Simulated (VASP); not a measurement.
# Hf8HO15 (a cell with a defect) in VASP: single point with LDA

Aim: the single point of Hf8HO15 (a cell with a defect) with LDA.

Everything below comes from runs of VASP 6.6.1. Logs are shortened: lines on timing, memory, paths and dates and some standing lists are left out, and cuts for length are marked.

## 1. The cell of the first run

The cell holds a defect, 24 atoms: a = 6.732 Å, b = 7.286 Å, c = 7.286 Å, α = 89.25°, β = 116.39°, γ = 63.61°.

## 2. Single point, LDA

Input file INCAR:

```
SYSTEM = Hf8HO15
PREC = Accurate ; ENCUT = 520
EDIFF = 1E-6 ; ISMEAR = 0
SIGMA = 0.01 ; LREAL = Auto
LASPH = .TRUE. ; NELM = 80
ALGO = Normal ; ISIF = 2
LWAVE = .FALSE. ; LCHARG = .FALSE.
NBANDS = 104 ; NELECT = 170.0
LUSENCCL = .FALSE.
```

Input file KPOINTS:

```
Automatic mesh
0
G
  3 3 3
  0 0 0
```

Input file POSCAR:

```
Hf8HO15
1.0
    4.2593369402      0.0000000000      5.2138671406
    5.1180000000      5.1857000000      0.0000000000
   -5.1180000000      5.1857000000      0.0000000000
Hf H O
8 1 15
Direct
    0.2074675817      0.0562243322      0.9889136640
    0.2047548423      0.5609602450      0.4866630238
    0.2859295802      0.4920399052      0.0445982044
    0.2910799983      0.9906246384      0.5542136011
    0.8014403928      0.4442321174      0.5159870872
    0.7917215664      0.9465600395      0.0125164911
    0.7143655919      0.0025805856      0.4461812681
    0.7091422433      0.5114880473      0.9472129724
    0.4702095502      0.3644988791      0.3862441208
    0.4768226363      0.8659540486      0.8906162601
    0.0210176946      0.3936414014      0.8641264129
    0.0237703703      0.8919977607      0.3663620299
    0.5218338629      0.1387167605      0.1132002916
    0.5227204571      0.6201625187      0.6015806872
    0.9644468993      0.1161151883      0.6277761543
    0.9858584661      0.6027260766      0.1407212849
    0.3531857883      0.0209228023      0.3072514409
    0.3443014966      0.5312426027      0.8042946285
    0.1489279820      0.8073608828      0.0234036860
    0.1572101532      0.3055462025      0.5243866016
    0.6468278925      0.4715052042      0.2001229913
    0.6514247474      0.9769547924      0.6936911820
    0.8574988317      0.6916357750      0.4813344415
    0.8480413746      0.1963091937      0.9786014747
```

Potentials or basis: VASP PAW LDA potentials, release 64 (Hf_pv, H, O).

The run is started by

```console
> cat potpaw_LDA.64/Hf_pv/POTCAR potpaw_LDA.64/H/POTCAR potpaw_LDA.64/O/POTCAR > POTCAR
> mpirun -np 1 vasp_std > vasp.out
```

OUTCAR:

```text
SYSTEM = Hf8HO15
   PREC = Accurate
   ENCUT = 520
   EDIFF = 1E-6
   ISMEAR = 0
   LREAL = Auto
   LASPH = .TRUE.
   NELM = 80
   ISIF = 2
   NELECT = 170.0

 ion  position               nearest neighbor table
   1  0.207  0.056  0.989-  17 2.04  19 2.05  24 2.13  11 2.15  10 2.16  13 2.26  15 2.30   6 3.30
                             8 3.40   7 3.40   5 3.44   3 3.44   4 3.46   6 3.57
   2  0.205  0.561  0.487-  18 2.04  20 2.06  23 2.08  12 2.11   9 2.17  14 2.17  16 2.21   5 3.27
                             7 3.32   8 3.42   4 3.43   6 3.44   3 3.51   5 3.62   3 3.85
   3  0.286  0.492  0.045-  18 2.00  19 2.03  21 2.11  11 2.12   9 2.18  13 2.24  16 2.25   8 3.29
                             6 3.40   1 3.44   5 3.50   2 3.51   8 3.56   7 3.56   2 3.85
   4  0.291  0.991  0.554-  20 2.02  17 2.05  22 2.13  10 2.15  12 2.15  15 2.29  14 2.36   7 3.31
                             5 3.37   6 3.41   2 3.43   1 3.46   8 3.49   7 3.56
   5  0.801  0.444  0.516-  21 2.02  23 2.03  15 2.10  14 2.12  20 2.12  11 2.22   9 2.34   2 3.27
                             4 3.37   1 3.44   8 3.46   3 3.50   7 3.52   2 3.62   7 3.84
   6  0.792  0.947  0.013-  22 2.05  24 2.05  19 2.12  13 2.18  16 2.19  10 2.25  12 2.26   1 3.30
                             3 3.40   4 3.41   7 3.42   2 3.44   8 3.46   1 3.57
   7  0.714  0.003  0.446-  23 1.99  22 2.05  17 2.12  13 2.13  15 2.13  12 2.22   9 2.31   4 3.31
                             2 3.32   1 3.40   6 3.42   5 3.52   3 3.56   4 3.56   5 3.84
   8  0.709  0.511  0.947-  24 2.02  21 2.11  18 2.13  16 2.17  14 2.19  11 2.25  10 2.26   3 3.29
                             1 3.40   2 3.42   6 3.46   5 3.46   4 3.49   3 3.56
   9  0.470  0.364  0.386-   2 2.17   3 2.18   7 2.31   5 2.34
  10  0.477  0.866  0.891-   4 2.15   1 2.16   6 2.25   8 2.26
  11  0.021  0.394  0.864-   3 2.12   1 2.15   5 2.22   8 2.25
  12  0.024  0.892  0.366-   2 2.11   4 2.15   7 2.22   6 2.26
  13  0.522  0.139  0.113-   7 2.13   6 2.18   3 2.24   1 2.26
  14  0.523  0.620  0.602-   5 2.12   2 2.17   8 2.19   4 2.36
  15  0.964  0.116  0.628-   5 2.10   7 2.13   4 2.29   1 2.30
  16  0.986  0.603  0.141-   8 2.17   6 2.19   2 2.21   3 2.25
  17  0.353  0.021  0.307-   1 2.04   4 2.05   7 2.12
  18  0.344  0.531  0.804-   3 2.00   2 2.04   8 2.13
  19  0.149  0.807  0.023-   3 2.03   1 2.05   6 2.12
  20  0.157  0.306  0.524-   4 2.02   2 2.06   5 2.12
  21  0.647  0.472  0.200-   5 2.02   3 2.11   8 2.11
  22  0.651  0.977  0.694-   6 2.05   7 2.05   4 2.13
  23  0.857  0.692  0.481-   7 1.99   5 2.03   2 2.08
  24  0.848  0.196  0.979-   8 2.02   6 2.05   1 2.13

  LATTYP: Found a base centered monoclinic cell.
 ALAT       =    10.2360000000
 B/A-ratio  =     1.0132278234
 C/A-ratio  =     0.6577262167
 COS(beta)  =    -0.6326544493

  Lattice vectors:

 A1 = (  -5.1180000000,   5.1857000000,   0.0000000000)
 A2 = (  -5.1180000000,  -5.1857000000,   0.0000000000)
 A3 = (   4.2593369402,   0.0000000000,   5.2138671406)

Analysis of symmetry for initial positions (statically):
=====================================================================
 Subroutine PRICEL returns:
[... 173 lines left out ...]
   IALGO  =     38    algorithm
   IMIX   =      4    mixing-type and parameters
     AMIX     =   0.40;   BMIX     =  1.00
     AMIX_MAG =   1.60;   BMIX_MAG =  1.00
  volume/ion in A,a.u.               =      11.53        77.82
  Fermi-wavevector in a.u.,A,eV,Ry     =   1.391635  2.629808 26.349686  1.936647
  Thomas-Fermi vector in A             =   2.515455
   LORBIT       =      0    0 simple, 1 ext, 2 COOP (PROOUT), +10 PAW based schemes
   GGA     = CA    functional components
   LHFCALC =     F    Hartree Fock is set to
   AEXX    =    0.0000 exact exchange contribution
   IVDW    =     0    specifies the selected vdW correction
   LEPSILON=     F    determine dielectric tensor
   LRPA    =     F    only Hartree local field effects (RPA)
 non-spin polarized calculation
 Gauss-broadening in eV      SIGMA  =   0.01
  energy-cutoff  :      520.00
  volume of cell :      276.76
 maximum number of plane-waves:      7477
 NGX is ok and might be reduce to    50
   NGX = 25   NGY = 27   NGZ = 27

 number of electron     170.0000006 magnetization

 Free energy of the ion-electron system (eV)
  ---------------------------------------------------
  ext. energy  EPLUGINS =         0.00000000
  ---------------------------------------------------
  free energy    TOTEN  =      -263.55205614 eV

  energy without entropy =     -263.55205614  energy(sigma->0) =     -263.55205614

 E-fermi :   2.7448     XC(G=0): -11.7633

 val. band max:        2.6789275635   @ k =   0.0000   0.0000   0.0000
 cond. band min:       6.5539414511   @ k =   0.3333   0.3333   0.3333
 fundamental gap:      3.8750138876
 Fermi energy:         2.7447657616

 k-point     1 :       0.0000    0.0000    0.0000
  band No.  band energies     occupation
      1     -26.6893      2.00000
      2     -26.6647      2.00000
      3     -26.6342      2.00000
      4     -26.6000      2.00000
      5     -26.5957      2.00000
      6     -26.5846      2.00000
[... 1389 lines left out ...]
     96       8.3871      0.00000
     97       8.4698      0.00000
 [bands above 97 left out]

------------------------ aborting loop because EDIFF is reached ----------------------------------------

  FORCE on cell =-STRESS in cart. coord.  units (eV):
  Direction    XX          YY          ZZ          XY          YZ          ZX
  --------------------------------------------------------------------------------------
  -------------------------------------------------------------------------------------
  Total      -24.6906000    -26.2784036    -23.9273575      0.7652886     -1.1861342     -1.8192894
  in kB     -142.9369792   -152.1289732   -138.5184729      4.4303516     -6.8666794    -10.5320942
  external PRESSURE =    -144.5281418 kB  Pullay stress =       0.0000000 kB

 VOLUME and BASIS-vectors are now :
 -----------------------------------------------------------------------------
  energy-cutoff  :      520.00
  volume of cell :      276.76
      direct lattice vectors                 reciprocal lattice vectors
     4.259336940  0.000000000  5.213867141     0.000000000 -0.000000000  0.191796218
     5.118000000  5.185700000  0.000000000     0.097694412  0.096418998 -0.079808980
    -5.118000000  5.185700000  0.000000000    -0.097694412  0.096418998  0.079808980

 POSITION                                       TOTAL-FORCE (eV/Angst)
 -----------------------------------------------------------------------------------
     -3.88983      5.41977      1.08171        -0.041107      0.025296     -0.048333
      1.25237      5.43266      1.06756        -0.072711      0.097503     -0.112160
      3.50788      2.78284      1.49080         0.089717     -0.042396      0.001946
      3.47336      8.01107      1.51765         0.057337      0.018913      0.040377
      3.04636      4.97941      4.17860         0.064954      0.036944      0.125230
      8.15264      4.97348      4.12793         0.043480     -0.013298      0.055257
[... 16 lines left out ...]
      4.72870      6.08267      4.47088         0.003178     -0.014930      0.028014
     -0.39168      6.09273      4.42158         0.005829     -0.003795      0.033211
 -----------------------------------------------------------------------------------
    total drift:                               -0.001102     -0.006164      0.000212

  FREE ENERGIE OF THE ION-ELECTRON SYSTEM (eV)
  ---------------------------------------------------
  free  energy   TOTEN  =      -263.5520561373 eV

  energy  without entropy=     -263.5520561373  energy(sigma->0) =     -263.55205614
```

OSZICAR:

```text
N       E                     dE             d eps       ncg     rms          rms(c)
DAV:   1     0.112220647769E+04    0.11222E+04   -0.96315E+04  2912   0.163E+03
DAV:   2    -0.221317377363E+03   -0.13435E+04   -0.13008E+04  3576   0.426E+02
DAV:   3    -0.302644288524E+03   -0.81327E+02   -0.80866E+02  3360   0.943E+01
DAV:   4    -0.304126991253E+03   -0.14827E+01   -0.14784E+01  3568   0.135E+01
DAV:   5    -0.304155501764E+03   -0.28511E-01   -0.28482E-01  3472   0.172E+00    0.157E+02
DAV:   6    -0.265057281693E+03    0.39098E+02   -0.21718E+02  3240   0.429E+01    0.129E+02
DAV:   7    -0.263822189794E+03    0.12351E+01   -0.14467E+01  3480   0.136E+01    0.670E+01
DAV:   8    -0.263633241657E+03    0.18895E+00   -0.11764E+00  3592   0.378E+00    0.109E+01
DAV:   9    -0.263555545021E+03    0.77697E-01   -0.27635E-01  3336   0.207E+00    0.542E+00
DAV:  10    -0.263552810611E+03    0.27344E-02   -0.50631E-02  3400   0.730E-01    0.564E-01
DAV:  11    -0.263551973838E+03    0.83677E-03   -0.68356E-03  3456   0.340E-01    0.276E-01
DAV:  12    -0.263552126690E+03   -0.15285E-03   -0.12481E-03  3392   0.115E-01    0.367E-01
DAV:  13    -0.263552056433E+03    0.70257E-04   -0.46471E-04  3408   0.671E-02    0.475E-02
DAV:  14    -0.263552055805E+03    0.62784E-06   -0.40813E-05  3512   0.232E-02    0.649E-02
DAV:  15    -0.263552056137E+03   -0.33240E-06   -0.65388E-06  3032   0.870E-03
   1 F= -.26355206E+03 E0= -.26355206E+03  d E =-.312490E-22
```

It took 3 min on 1 × NVIDIA H100 80GB with 1 thread of AMD EPYC 7R13 (Zen 3), shared host; peak memory 1.5 GiB.

Results:

```
Free energy   : -263.5521 eV
Largest force : 0.165 eV/Å
```

Forces in eV/Å, atoms in the order of the input:
```
Hf  -0.041  0.025 -0.048
Hf  -0.073  0.098 -0.112
Hf   0.090 -0.042  0.002
Hf   0.057  0.019  0.040
Hf   0.065  0.037  0.125
Hf   0.043 -0.013  0.055
Hf  -0.062 -0.065 -0.002
Hf  -0.036 -0.039 -0.055
H    0.005  0.000  0.011
O    0.041  0.003 -0.001
O   -0.030 -0.001  0.002
O   -0.048 -0.002  0.005
O   -0.037 -0.003  0.003
O   -0.036 -0.026  0.003
O    0.046  0.006 -0.019
O    0.037  0.007  0.003
O    0.009  0.005  0.030
O    0.007  0.003  0.048
O   -0.008  0.004 -0.038
O   -0.019  0.001 -0.035
O   -0.004  0.002 -0.045
O   -0.014  0.001 -0.033
O    0.003 -0.015  0.028
O    0.006 -0.004  0.033
```

Caveat: the cell carries a net charge on a neutralising background, which shifts energy and pressure; the cell is charged against a uniform background, so pressure and absolute levels hang on convention; spin-orbit coupling is left out, which moves the levels of the heavy elements.
